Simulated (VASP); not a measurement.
The cell holds one BaO (rock salt) (110) slab, with vacuum along c, ions free to move until forces fall under 0.03 eV/Å, no reconstruction beyond this cell, dipole correction on. Ionisation potential and electron affinity count from the cell's own band edges, surface states included.

Given:

```
CELL_PARAMETERS angstrom
      3.97003     0.00000     0.00000
      0.00000     5.61448     0.00000
      0.00000     0.00000    27.11175
ATOMIC_POSITIONS crystal
  Ba 0.00000 0.00000 0.31775
  Ba 0.50000 0.50000 0.38673
  Ba 0.00000 0.00000 0.46407
  Ba 0.50000 0.50000 0.53593
  Ba 0.00000 0.00000 0.61327
  Ba 0.50000 0.50000 0.68225
  O  0.50000 0.00000 0.37700
  O  0.00000 0.50000 0.32859
  O  0.50000 0.00000 0.52713
  O  0.00000 0.50000 0.47287
  O  0.50000 0.00000 0.67141
  O  0.00000 0.50000 0.62300
```

Method: PBE GGA, VASP's PBE PAW potentials (set 64) (plane waves; VASP). Numerical set-up: 450 eV cut-off, 5×4×1 Γ-centred mesh, Gaussian smearing of 0.050 eV, potentials Ba_sv O.

Slab and bulk use different k-meshes, so the surface energy is good to a few per cent at best.

Q: Predict its surface energy, ionisation potential, electron affinity.

A: 
```
Property                   Value
--------------------  ----------
surface energy        0.67 J/m^2
ionisation potential     2.75 eV
electron affinity        1.11 eV
```

The cell is a thin slab with vacuum, built from BaO (rock salt): (110) face.
